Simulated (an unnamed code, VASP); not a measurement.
**Zr4F (F/Zr(0001)) in two plane-wave programs**

One calculation is typed for both programs; each brings its own data sets. How far apart do they land? Of the first pair: The structure shown is the start of the unnamed-code relaxation below; VASP solves that cell, so the two are compared at the walk's first step.

Method: plane waves, with VASP 6.6.1 beside it; PBE, in the unnamed code.

### Step 1. Starting point

The cell holds 5 atoms: 4 Zr and 1 F. Its edges and angles: a = 3.230 Å, b = 3.230 Å, c = 27.179 Å, α = 90.0°, β = 90.0°, γ = 60.0°. Vacuum lies along c.

### Step 2. The unnamed code: relaxation, PBE

The unnamed code runs on its default PAW (the set named soft_2) files.

The two programs are compared at the cell with which this relaxation starts, whose forces are those of its first step.

File input.yaml:

```yaml
crystal:
  lattice:
    - [3.23, 0.0, 0.0]
    - [1.615, 2.7972620542, 0.0]
    - [0.0, 0.0, 27.1787878942]
  atoms:
    - { symbol: Zr, position: [0.6666666667, 0.6666666667, 0.3311405952] }
    - { symbol: Zr, position: [0.0, 0.0, 0.42579879] }
    - { symbol: Zr, position: [0.6666666667, 0.6666666667, 0.5241204666] }
    - { symbol: Zr, position: [0.0, 0.0, 0.6138836777] }
    - { symbol: F, position: [0.3333333333, 0.3333333333, 0.6688594048] }
kpoints:
  mp_grid: { grid: [12, 12, 1] }
hamiltonian:
  xc: pbe
scf:
  occupations: { method: fermi_dirac, width: 0.1 }
  convergence: { dr2_threshold: 1.0e-08 }
efield:
  axis: 3
  dipole_correction: true
  ramp_position: 0.97
  ramp_width: 0.06
relax:
  f_tol: 0.02
  max_steps: 60
  constraints: [{ sites: [0, 1] }]
output:
  write_potential: true
  write_density: true
  volumetric_format: npy
```

Run with:

```
$ dft run input.yaml --threads 4 --pin off --max-ram 16384MiB --backend cpu --events-out ev --progress --plain --runs-dir out
```

Numbers of over 12 decimals in the logs are rounded to 6 here.

Log:

```text
Engine: dft, aarch64-unknown-linux-gnu
Pseudopotentials: kind: paw
Pseudopotential: Zr, paw, valence charge 12, recommended cutoff 420 eV (normal), Zr.paw
Pseudopotential: F, paw, valence charge 7, recommended cutoff 420 eV (normal), F.paw
Functional definition: PBE
  parameter kappa = 0.804
  parameter beta = 0.066725
  exchange = pbe_x(kappa = kappa, mu = beta*pi^2/3)
  correlation = pbe_c(beta = beta)
Crystal: 5 atoms, lattice volume = 245.565 Å³
Basis set: ecut = 420 eV, 4879 PW (Γ), exchange–correlation on 48×48×384 points (8 copies of the dense FFT grid, shifted against one another)
Bands: 33, of which v1, the nominal top of the filled ones, is band 28 counted from 1 (27 counted from 0)
Symmetry: 6 space group operations
Space group: P3m1 (ITA 156), of the structure as read, at distance tolerance 6.3e-5 Å
k-points: 19 of 144 (time reversal used)
Non-local potential: Zr, projectors of the file, l = 0: 3, l = 1: 2, l = 2: 2, l = 3: 2
Non-local potential: F, projectors of the file, l = 0: 2, l = 1: 2, l = 2: 1
PAW form: soft (Blöchl's): semilocal exchange-correlation on the pseudo side does not see the compensation charge
PAW one-centre angular grid: Zr, 590 points (default); XC on 64 Gauss nodes
PAW one-centre angular grid: F, 110 points (default); XC on 64 Gauss nodes
Initial density: superposition of atomic densities (neutral atoms: chi_scale 0, normalization atom), corrected by the library's trained network
Initial wavefunctions: pseudopotential atomic-orbital guess
Functional: x = pbe(κ = 0.804, μ = 0.219515), c = pbe(β = 0.066725)
SCF iter   1: F=—  HF=-17544.391846 eV  |F-HF|=—  |Δ(HF+E_count)|=         —  Δρ=5.80e-3  dr2=2.18e0  ethr=1.77e-3  p=-0.032 e·Å  D=-2.37e-2 V/Å  ΔV_dip=0.64 eV  dr2_dipole=7.19e-1  V_vac-E_F(+/−)=4.67/4.03 eV  ⟨swp⟩=7.0  Hψ=2811  notcnv=0
efield: sawtooth ramp at fractional position 0.9700 (set: `efield.ramp_position`, or a place that a band, a saddle search or an elastic batch's reference lends), width 0.0600; the density the first Hamiltonian is built on has a dipole p = -0.032 e·Å; the dipole correction subtracts the counter field D = -2.37e-2 V/Å, which shifts the + side's vacuum level by +0.64 eV against the − side's; the planar-averaged density in the ramp window peaks in size at 2.5e-5 e/Å³
preconditioner: auto → LDOS  [metal: Δε(μ)=0.046 eV  Ē_g=3.694 eV  σ=0.100 eV  W_gap=0.11  n_scr=18 (ndim 8)  ℏωp=10.9 eV  f_vac=0.538  D(μ)=5.24/eV (n_scr^D=16)  β→1.0]
SCF iter   2: F=—  HF=-17544.340158 eV  |F-HF|=—  |Δ(HF+E_count)|=   5.17e-2  Δρ=1.81e-3  dr2=3.13e-2  ethr=1.77e-3  p=-0.056 e·Å  D=-4.11e-2 V/Å  ΔV_dip=1.12 eV  dr2_dipole=2.58e-3  V_vac-E_F(+/−)=5.26/4.14 eV  ⟨swp⟩=1.4  Hψ=790  notcnv=0
SCF iter   3: F=—  HF=-17544.340311 eV  |F-HF|=—  |Δ(HF+E_count)|=   1.53e-4  Δρ=8.55e-4  dr2=6.71e-3  ethr=5.68e-5  p=-0.055 e·Å  D=-4.07e-2 V/Å  ΔV_dip=1.10 eV  dr2_dipole=1.04e-4  V_vac-E_F(+/−)=5.28/4.18 eV  ⟨swp⟩=2.4  Hψ=974  notcnv=0
SCF iter   4: F=—  HF=-17544.340051 eV  |F-HF|=—  |Δ(HF+E_count)|=   2.60e-4  Δρ=5.23e-4  dr2=7.46e-4  ethr=1.22e-5  p=-0.054 e·Å  D=-3.99e-2 V/Å  ΔV_dip=1.08 eV  dr2_dipole=2.79e-6  V_vac-E_F(+/−)=5.26/4.17 eV  ⟨swp⟩=2.1  Hψ=853  notcnv=0
SCF iter   5: F=—  HF=-17544.339968 eV  |F-HF|=—  |Δ(HF+E_count)|=   8.32e-5  Δρ=2.19e-4  dr2=9.23e-5  ethr=1.36e-6  p=-0.055 e·Å  D=-4.03e-2 V/Å  ΔV_dip=1.10 eV  dr2_dipole=7.59e-6  V_vac-E_F(+/−)=5.27/4.17 eV  ⟨swp⟩=2.3  Hψ=858  notcnv=0
SCF iter   6: F=—  HF=-17544.339969 eV  |F-HF|=—  |Δ(HF+E_count)|=   8.15e-7  Δρ=3.97e-5  dr2=5.69e-6  ethr=1.68e-7  p=-0.054 e·Å  D=-4.01e-2 V/Å  ΔV_dip=1.09 eV  dr2_dipole=4.05e-7  V_vac-E_F(+/−)=5.27/4.18 eV  ⟨swp⟩=2.4  Hψ=969  notcnv=0
SCF iter   7: F=—  HF=-17544.339963 eV  |F-HF|=—  |Δ(HF+E_count)|=   5.55e-6  Δρ=1.37e-5  dr2=4.32e-7  ethr=1.04e-8  p=-0.054 e·Å  D=-4.00e-2 V/Å  ΔV_dip=1.09 eV  dr2_dipole=4.80e-9  V_vac-E_F(+/−)=5.26/4.18 eV  ⟨swp⟩=2.1  Hψ=843  notcnv=0
SCF iter   8: F=—  HF=-17544.339964 eV  |F-HF|=—  |Δ(HF+E_count)|=   1.00e-6  Δρ=4.28e-6  dr2=7.78e-8  ethr=7.85e-10  p=-0.054 e·Å  D=-4.00e-2 V/Å  ΔV_dip=1.09 eV  dr2_dipole=2.68e-9  V_vac-E_F(+/−)=5.26/4.18 eV  ⟨swp⟩=2.5  Hψ=1133  notcnv=0
SCF iter   9: F=-17544.339964 eV  HF=-17544.339964 eV  |F-HF|=3.49e-8  |Δ(HF+E_count)|=   1.55e-7  Δρ=1.33e-6  dr2=7.22e-9  ethr=1.82e-11  p=-0.054 e·Å  D=-4.00e-2 V/Å  ΔV_dip=1.09 eV  dr2_dipole=7.12e-10  V_vac-E_F(+/−)=5.26/4.18 eV  ⟨swp⟩=7.6  Hψ=4785  notcnv=0
SCF 1 converged in 9 iterations: F = -17544.339964 eV  dr2 = 7.22e-9
  greatest PAW one-centre occupation: 0.996 electrons in one spin orbital (limit 2), on the Zr atom at site 0 (counted from 0), in its partial waves of l = 0
relax step   1: F+E_penalty+E_count = -17544.33996436 eV  Δ(F+E_penalty+E_count) = +0.000e0 eV  max|allowed force component| = 1.712e0 eV/Å  Δτ_max = 0.0000 Å  (9 SCF iters, accepted)
[...]
relax step   3: F+E_penalty+E_count = -17544.46601090 eV  Δ(F+E_penalty+E_count) = -1.002e-1 eV  max|allowed force component| = 1.721e-1 eV/Å  Δτ_max = 0.1393 Å  (9 SCF iters, accepted)
[...]
relax step   4: F+E_penalty+E_count = -17544.46780309 eV  Δ(F+E_penalty+E_count) = -1.792e-3 eV  max|allowed force component| = 9.290e-3 eV/Å  Δτ_max = 0.0281 Å  (7 SCF iters, accepted)
NSCF: frozen V_eff on 19 k-points
the band table was solved once a step of the walk had ended and its energy, with any forces and stress, was formed, with the checks that follow a solve (2785 applications of the Hamiltonian). They found nothing against the state; the energy, forces and stress were not computed again (output.eigenvalues in the input reference)
SCF converged after 7 iterations
Free energy (F): -17544.467803 eV
Harris-Foulkes:  -17544.467803 eV  (|F-HF|=8.81e-9)
Internal energy: -17544.289776 eV  (E = F + TS)
E sigma→0 (E₀):  -17544.378789 eV
Entropy (-TS):   -0.178027 eV (-35.605 meV/atom)
Fermi energy:    3.198909 eV
Dipole field:    D = 0.003613 V/Å  (p = 0.004903 e·Å, saw-weighted, corrected)
Work function:   Φ+ = 4.0824 eV   Φ− = 4.1806 eV
Levels:          The Fermi level and band energies are counted from a zero that moves with the ramp; work functions are not
--- Per-component energies (eV) ---
  E_band       = -978.154950
  E_kinetic    = 1534.073077
  E_local      = -50650.276426  (includes V_loc(G=0)·N_el)
  E_nonlocal   = 395.052445
  E_hartree    = 24496.722617
  E_xc         = -724.069544
  E_vxc        = -862.766520  (∫ρ·V_xc dr)
  E_paw        = -12016.593916  (= ΣΔE_a)
  E_vpaw       = -387.697013  (= ΣTr[D̂ρ^β])
  E_aug_tail   = 0.002152  (compensation charges beyond the density's cutoff)
  E_efield     = 0.000009  (sawtooth field / dipole correction)
  E_vefield    = 0.009185  (∫n·V_field dr)
  E_ewald      = 19420.799809
  E_smearing   = -0.178027  (= −TS)
  E_closure    = -0.000000  (closes the sum)
  Σ components = -17544.467803   (vs F -17544.467803, Δ=0.00e0)
--- Forces (eV/Å), atoms counted from 1 ---
  atom   1  Zr     0.00000000    -0.00000000     0.45979214
  atom   2  Zr    -0.00000000     0.00000000    -0.46033594
  atom   3  Zr    -0.00000000    -0.00000000     0.00204428
  atom   4  Zr     0.00000000    -0.00000000    -0.00929032
  atom   5  F     -0.00000000    -0.00000000     0.00779826
  max |Σ_I F_I| component: 8.42e-6 eV/Å
--- Band table (eV; the first three rows and the last of 19) ---
  k-point 0: bands = [... 24 lower, 3.0764, 3.5716, 3.8435, 4.0005, 4.0005, 4.0771, 4.0771, 4.1443, ... 1 higher]
  k-point 1: bands = [... 24 lower, 2.9791, 3.4613, 3.5796, 3.7575, 3.8777, 4.1251, 4.2243, 4.2449, ... 1 higher]
  k-point 2: bands = [... 24 lower, 2.6019, 3.0368, 3.1479, 3.3804, 3.6383, 4.0450, 4.2972, 4.4311, ... 1 higher]
  k-point 18: bands = [... 24 lower, 2.1579, 2.4460, 2.4909, 3.1286, 3.2540, 3.3358, 3.4753, 4.7036, ... 1 higher]
--- Relaxed structure (4 steps of the walk, 4 accepted, 0 SCFs on fresh bases) ---
  F+E_penalty+E_count = -17544.46780309 eV   max|allowed force component| = 9.290e-3 eV/Å
  atoms:
    - { symbol: Zr, position: [0.666667, 0.666667, 0.331141] }
    - { symbol: Zr, position: [-1.850371707762447e-17, -1.850371707762447e-17, 0.425799] }
    - { symbol: Zr, position: [0.666667, 0.666667, 0.523786] }
    - { symbol: Zr, position: [-1.5881031075010884e-17, -1.850371707762441e-17, 0.615568] }
    - { symbol: F, position: [0.333333, 0.333333, 0.664447] }
```

Run time: 15 s. Hardware: 4 threads of Arm Neoverse V1, shared host; peak memory 0.57 GiB.

### Step 3. VASP: single point, PBE, start cell, pair 1

The same cell, functional, mesh and smearing now go to VASP, with its own data sets.

Lines of VASP's logs that name or quote its potential files are left out.

File INCAR:

```
SYSTEM = Zr4F
PREC = Accurate
ENCUT = 520
EDIFF = 1E-06
NELM = 120
ISMEAR = -1
SIGMA = 0.1
LREAL = .FALSE.
ALGO = Normal
GGA = PE
NBANDS = 34
LASPH = .TRUE.
LORBIT = 11
LWAVE = .FALSE.
LCHARG = .FALSE.
ISIF = 2
LDIPOL = .TRUE.
IDIPOL = 3
DIPOL = 0.5 0.5 0.516
LVHAR = .TRUE.
GGA_COMPAT = .FALSE.
NELMDL = -8
KPAR = 4
```

File POSCAR:

```
Zr4F
1.0
    3.2300000000      0.0000000000      0.0000000000
    1.6150000000      2.7972620542      0.0000000000
    0.0000000000      0.0000000000     27.1787878942
Zr F
4 1
Direct
    0.6666666103      0.6666667793      0.3311405952
    0.9999999437      0.0000001127      0.4257987900
    0.6666666103      0.6666667793      0.5241204669
    0.9999999437      0.0000001127      0.6138836678
    0.3333332770      0.3333334460      0.6688594087
```

File KPOINTS:

```
Automatic mesh
0
Gamma
12 12 1
0 0 0
```

Potentials, in the order of the species: Zr_sv and F (PBE family, release 64).

Run with:

```
$ mpirun -np 4 vasp_std
```

Log:

```text
[banner, memory and clock lines left out]
running    4 mpi-ranks, on    1 nodes
 distrk:  each k-point on    1 cores,    4 groups
 distr:  one band on    1 cores,    1 groups

 POSCAR found type information on POSCAR ZrF
 POSCAR found :  2 types and       5 ions
 LDA part: xc-table for (Slater+PW92), standard interpolation
 POSCAR, INCAR and KPOINTS ok, starting setup
 FFT: planning ... GRIDC
 FFT: planning ... GRID_SOFT
 FFT: planning ... GRID
 WAVECAR not read
 entering main loop
       N       E                     dE             d eps       ncg     rms          rms(c)
DAV:   1     0.583304139120E+03    0.58330E+03   -0.28475E+04  1516   0.142E+03
DAV:   2     0.143509990707E+02   -0.56895E+03   -0.56075E+03  1566   0.425E+02
DAV:   3    -0.362847087435E+02   -0.50636E+02   -0.49862E+02  1908   0.983E+01
DAV:   4    -0.424654847820E+02   -0.61808E+01   -0.61449E+01  2176   0.304E+01
DAV:   5    -0.428169906085E+02   -0.35151E+00   -0.35114E+00  1896   0.621E+00
DAV:   6    -0.428252008853E+02   -0.82103E-02   -0.82045E-02  2008   0.107E+00
DAV:   7    -0.428256324289E+02   -0.43154E-03   -0.43121E-03  1816   0.189E-01
DAV:   8    -0.428256477517E+02   -0.15323E-04   -0.15294E-04  1736   0.344E-02    0.209E+01
DAV:   9    -0.627054916580E+02   -0.19880E+02   -0.21977E+02  1968   0.391E+01    0.198E+01
DAV:  10    -0.786140572372E+02   -0.15909E+02   -0.94965E+02  1940   0.364E+01    0.221E+01
DAV:  11    -0.472104364962E+02    0.31404E+02   -0.25501E+02  1866   0.303E+01    0.121E+01
DAV:  12    -0.405716733108E+02    0.66388E+01   -0.38038E+01  1854   0.148E+01    0.724E+00
DAV:  13    -0.398422966607E+02    0.72938E+00   -0.53362E+00  1808   0.592E+00    0.477E+00
DAV:  14    -0.396613860252E+02    0.18091E+00   -0.80279E-01  1952   0.335E+00    0.364E+00
[...]
DAV:  26    -0.393232229348E+02   -0.54414E-04   -0.92657E-06  1320   0.949E-03    0.265E-03
DAV:  27    -0.393232417513E+02   -0.18817E-04   -0.20374E-06  1008   0.530E-03    0.198E-03
DAV:  28    -0.393232489721E+02   -0.72208E-05   -0.18766E-06   904   0.441E-03    0.896E-04
DAV:  29    -0.393232513410E+02   -0.23689E-05   -0.28456E-07   858   0.172E-03    0.108E-03
DAV:  30    -0.393232534298E+02   -0.20888E-05   -0.24138E-07   844   0.180E-03    0.869E-04
DAV:  31    -0.393232544787E+02   -0.10489E-05   -0.95327E-08   818   0.107E-03    0.701E-04
DAV:  32    -0.393232560900E+02   -0.16113E-05   -0.17056E-07   808   0.111E-03    0.411E-04
DAV:  33    -0.393232565880E+02   -0.49800E-06   -0.59874E-08   770   0.706E-04
   1 F= -.39323257E+02 E0= -.39235929E+02  d E =-.174655E+00
```

Hardware: 4 MPI ranks of Intel Xeon Platinum 8375C at 2.90GHz (Ice Lake), shared host.

From OUTCAR (step 3):

```text
ion  position               nearest neighbor table
   1  0.667  0.667  0.331-   2 3.18   2 3.18   2 3.18
   2  1.000  0.000  0.426-   1 3.18   1 3.18   1 3.18   3 3.26   3 3.26   3 3.26
   3  0.667  0.667  0.524-   4 3.07   4 3.07   4 3.07   2 3.26   2 3.26   2 3.26
   4  1.000  0.000  0.614-   5 2.39   5 2.39   5 2.39   3 3.07   3 3.07   3 3.07
   5  0.333  0.333  0.669-   4 2.39   4 2.39   4 2.39

  LATTYP: Found a hexagonal cell.
 ALAT       =     3.2300000000
 C/A-ratio  =     8.4144854162

 Subroutine GETGRP returns: Found  6 space group operations
 (whereof  6 operations were pure point group operations)

The static configuration has the point symmetry C_3v.

 Found     19 irreducible k-points:

   k-points           NKPTS =     19   k-points in BZ     NKDIM =     19   number of bands    NBANDS=     34

   dimension x,y,z NGX =    24 NGY =   24 NGZ =  210
   dimension x,y,z NGXF=    48 NGYF=   48 NGZF=  420

   ENCUT  =  520.0 eV  38.22 Ry    6.18 a.u.   6.01  6.01 50.53*2*pi/ulx,y,z

   NELECT =      55.0000    total number of electrons

 k-points in reciprocal lattice and weights: Automatic mesh
   0.00000000  0.00000000  0.00000000       0.007
   0.08333333  0.00000000  0.00000000       0.042
   0.16666667  0.00000000  0.00000000       0.042
   0.25000000  0.00000000  0.00000000       0.042
   0.33333333  0.00000000  0.00000000       0.042
   0.41666667  0.00000000  0.00000000       0.042
   0.50000000  0.00000000  0.00000000       0.021
   0.16666667  0.08333333  0.00000000       0.042
   0.25000000  0.08333333  0.00000000       0.083
[...]
-0.41666667  0.25000000  0.00000000       0.083
  -0.33333333  0.33333333  0.00000000       0.014

 dipolmoment           0.000000      0.000000      0.055710 electrons x Angstroem

 average (electrostatic) potential at core
       1 -83.1471       2 -82.7948       3 -82.6914       4 -83.5077       5 -80.1665

 E-fermi :   0.7783

 k-point     1 :       0.0000    0.0000    0.0000
  band No.  band energies     occupation
    ...
     21      -4.3347      2.00000
     22      -3.3071      2.00000
     23      -2.3763      2.00000
     24      -1.4887      2.00000
     25       0.6457      1.58027
     26       1.1569      0.04436
     27       1.4102      0.00360
     28       1.5162      0.00125
     29       1.5162      0.00125
     30       1.6449      0.00034
    ...

 k-point     2 :       0.0833    0.0000    0.0000
  band No.  band energies     occupation
    ...
     21      -4.1479      2.00000
     22      -3.1287      2.00000
     23      -2.1901      2.00000
     24      -1.3732      2.00000
     25       0.5439      1.82481
     26       1.0321      0.14635
     27       1.1524      0.04636
     28       1.3198      0.00885
     29       1.4249      0.00310
     30       1.6446      0.00035
    ...

 k-point     3 :       0.1667    0.0000    0.0000
  band No.  band energies     occupation
    ...
     23      -1.7057      2.00000
     24      -1.0928      2.00000
     25       0.1581      1.99596
     26       0.6085      1.69053
     27       0.6932      1.40139
     28       0.9612      0.27661
     29       1.2089      0.02659
     30       1.6224      0.00043
     31       1.8722      0.00004
     32       1.9527      0.00002
    ...

  Total       -1.4383461     -1.4383461     -2.5739325      0.0000000     -0.0000000     -0.0000000
  in kB       -9.3844368     -9.3844368    -16.7935295      0.0000000     -0.0000000     -0.0000000
  external PRESSURE =     -11.8541344 kB  Pullay stress =       0.0000000 kB

  energy-cutoff  :      520.00
  volume of cell :      245.56
      direct lattice vectors                 reciprocal lattice vectors
     3.230000000  0.000000000  0.000000000     0.309597523 -0.178746213  0.000000000
     1.615000000  2.797262054  0.000000000     0.000000000  0.357492427  0.000000000
     0.000000000  0.000000000 27.178787894     0.000000000  0.000000000  0.036793399

 POSITION                                       TOTAL-FORCE (eV/Angst)
 -----------------------------------------------------------------------------------
      3.23000      1.86484      9.00000        -0.000000      0.000000      0.465088
      3.23000      0.00000     11.57269         0.000000      0.000000     -0.464842
      3.23000      1.86484     14.24496         0.000000      0.000000     -0.314546
      3.23000      0.00000     16.68461        -0.000000      0.000000      1.696538
      1.61500      0.93242     18.17879         0.000000     -0.000000     -1.382238
 -----------------------------------------------------------------------------------
    total drift:                                0.000000     -0.002814      0.000189

  FREE ENERGIE OF THE ION-ELECTRON SYSTEM (eV)
  ---------------------------------------------------
  free  energy   TOTEN  =       -39.3232565880 eV

  energy  without entropy=      -39.1486019628  energy(sigma->0) =      -39.23592928

 vacuum level on the upper side and lower side of the slab         6.070         4.956

 total charge
# of ion       s       p       d       tot
------------------------------------------
    1        2.237   5.931   1.606   9.775
    2        2.229   5.958   1.613   9.800
    3        2.234   5.969   1.620   9.823
    4        2.195   5.978   1.532   9.706
    5        1.739   4.310   0.000   6.049
--------------------------------------------------
tot         10.635  28.147   6.371  45.153

[... 3 further parts left out ...]
```

### Step 4. Comparison

Known differences besides the potentials themselves: the cutoff is 420 eV in the unnamed code and 520 eV in VASP. Total energies have different zeros and are not compared.

Forces (eV/Å; atoms numbered as in POSCAR):

| atom | unnamed code x, y, z | VASP x, y, z |
| --- | --- | --- |
| Zr1 | 0.000, 0.000, 0.467 | 0.000, 0.000, 0.465 |
| Zr2 | 0.000, 0.000, -0.463 | 0.000, 0.000, -0.465 |
| Zr3 | 0.000, 0.000, -0.315 | 0.000, 0.000, -0.315 |
| Zr4 | 0.000, 0.000, 1.712 | 0.000, 0.000, 1.697 |
| F5 | 0.000, 0.000, -1.401 | 0.000, 0.000, -1.382 |

The forces differ by 6.3 meV/Å r.m.s., which is 1.1 % of the r.m.s. force of 0.596 eV/Å (both taken over all components). Where the cell holds vacuum, a pressure given here is an average over it and none of the material.

### Step 5. The unnamed code: relaxation, PBE

This run makes the geometry at which the two programs are then compared.

The structure compared here is the end of the unnamed-code relaxation.

This is the run of step 2 again, met here at its other cell.

[end of part 1 of 2]

[Lines on the potential files, build, host, timing and source positions are cut from VASP's logs without a mark.]

[Logs are printed without paths, hosts, clocks, repeated set-up lines and the standing remarks that a program may print on its own settings, such as how far it seeks lower states.]

[Hosts, paths, dates, database ids (printed as entryN), source tags and the programs' standing remarks are cut or masked in the printed files.]

[VASP runs that did not converge can be left out without a line of their own.]
